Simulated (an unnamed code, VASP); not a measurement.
## CuW: VASP beside the unnamed code

File INCAR:

```
SYSTEM = CuW
ALGO     = Normal         ! electronic algorithm
EDIFF    = 1E-6           ! SCF threshold, eV
EDIFFG   = -0.01          ! ionic threshold
ENCUT    = 600            ! plane-wave cutoff, eV
GGA      = PE             ! functional
IBRION   = 2              ! ionic algorithm
ISIF     = 3              ! what is computed and relaxed
ISMEAR   = -1             ! smearing method
LASPH    = .TRUE.         ! aspherical terms in the spheres
LCHARG   = .FALSE.        ! write CHGCAR
LREAL    = .FALSE.        ! projectors in reciprocal space
LWAVE    = .FALSE.        ! write WAVECAR
NELM     = 80             ! most SCF steps
NSW      = 60             ! ionic steps
PREC     = Accurate       ! precision mode
SIGMA    = 0.1            ! smearing width, eV
```

File KPOINTS:

```
k-points
0
G
  6 6 6
  0 0 0
```

POSCAR

```
CuW
1.0
    2.9671120000      0.0000000000      0.0000000000
    0.0000000000      2.9671120000      0.0000000000
    0.0000000000      0.0000000000      2.9671120000
W Cu
1 1
Direct
    0.0000000000      0.0000000000      0.0000000000
    0.5000000000      0.5000000000      0.5000000000
```

Input for the unnamed code:

```yaml
crystal:
  lattice:
    - [2.967112, 0.0, 0.0]
    - [0.0, 2.967112, 0.0]
    - [0.0, 0.0, 2.967112]
  atoms:
    - { symbol: W, position: [0.0, 0.0, 0.0] }
    - { symbol: Cu, position: [0.5, 0.5, 0.5] }
  symmetry: { tolerance: 0.0003 }
kpoints:
  mp_grid: { grid: [6, 6, 6], shift: [0, 0, 0] }
magnetization:
  spin_polarized: false
scf:
  occupations: { method: fermi_dirac }
hamiltonian:
  pseudopotentials: { kind: paw }
  xc: pbe
basis:
  ecutwfc: 420
output:
  forces: true
  stress: true
  eigenvalues: true
  write_density: true
  write_potential: true
  elf: true
  volumetric_format: npy
relax:
  max_steps: 40
  cell: {}
```

The cell was built by a generator and needn't be a form met in nature.

Alike in both runs: task relaxation of cell and atoms; functional PBE; k mesh 6 × 6 × 6; no spin polarisation.

|  | VASP | unnamed code |
| --- | --- | --- |
| version | VASP 6.6.1 | unnamed code |
| potentials or method | VASP PAW PBE potentials, release 64 (W_sv, Cu) | PAW plane waves |
| plane-wave cutoff (eV) | 600 | 420 |
| occupations | fermi-dirac, width 0.1 eV | fermi-dirac |
| valence electrons in the cell | 25 | 33 |

```csv
,VASP,unnamed code,unnamed code less VASP
"gap on the k mesh at the Fermi level, each at its own relaxed structure (eV)",none,none,-
relaxed volume (Å³/atom),14.03,14.01,-0.021
relaxed cell length with the largest relative difference (Å),3.039,3.037,-0.0015
energy change over the relaxation (meV/atom),-56,-53,+3.0
```

A gap of «none» marks a metal or a gap that the smearing closes. The two sets of potentials don't hold the same shells in valence.

Spin-orbit coupling is left out, which matters for the levels of W.
